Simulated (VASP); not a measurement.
Data:

```xyz
2
Lattice="0.0000 2.0307 2.0307 2.0307 0.0000 2.0307 2.0307 2.0307 0.0000" Properties=species:S:1:pos:R:3 pbc="T T T"
V      0.0000     0.0000     0.0000
N      2.0307     2.0307     2.0307
```

Computed with RPBE GGA, VASP's PBE PAW potentials (set 64) (plane waves; VASP 6.6.1). Run with 520 eV cut-off, 15×15×15 Γ-centred mesh, first-order Methfessel-Paxton smearing of 0.10 eV, potentials V_sv N.

Task: Give the stress tensor in GPa (positive for a compressed cell).

Result: 
```
20.96   0.00   0.00
 0.00  20.96   0.00
 0.00   0.00  20.96
```
The pressure is its mean diagonal, 20.96 GPa.

The compound is VN in the rock salt structure, which distorts at low temperature. This cell is one point of a volume scan, at 0.94 of the reference volume. The run is not spin-polarised, so no magnetic state was tried. VASP warned that the highest band is occupied, so more bands are needed.
